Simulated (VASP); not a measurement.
A cell of Li2O (antifluorite) near equilibrium:

```
Li2O
1.0
    0.00000     2.29540     2.29540
    2.29540     0.00000     2.29540
    2.29540     2.29540     0.00000
Li O
2 1
Direct
  0.25000   0.25000   0.25000
  0.75000   0.75000   0.75000
  0.00000   0.00000   0.00000
```

Method: PBEsol GGA, VASP's PBE PAW potentials (set 64) (plane waves; VASP 6.6.1).

```json
[
 {"run": "as it is", "ΔE (meV/atom)": "0.0", "σxx": "-0.56", "σyy": "-0.56", "σzz": "-0.56", "largest shear component, with its sign (GPa)": "0.00", "largest force (eV/Å)": "0.000", "gap (eV)": "4.85"},
 {"run": "after one change", "ΔE (meV/atom)": "1.3", "σxx": "-0.51", "σyy": "-0.46", "σzz": "-0.46", "largest shear component, with its sign (GPa)": "-1.78", "largest force (eV/Å)": "0.009", "gap (eV)": "4.81"}
]
```
Stress is in GPa, positive when the cell is compressed; gaps are those on the k-mesh, and 0.00 means metallic.

**Question.** Name the change that produced these shifts.
(A) biaxial strain of -1.5 % in the xy plane
(B) shear strain γ_xy = +4.0 % with the ions relaxed
(C) shear strain γ_xz = +2.0 %
(D) shear strain γ_yz = +3.0 % with the ions relaxed

**Answer.** D, shear strain γ_yz = +3.0 % with the ions relaxed

The compound is Li2O in the antifluorite structure.
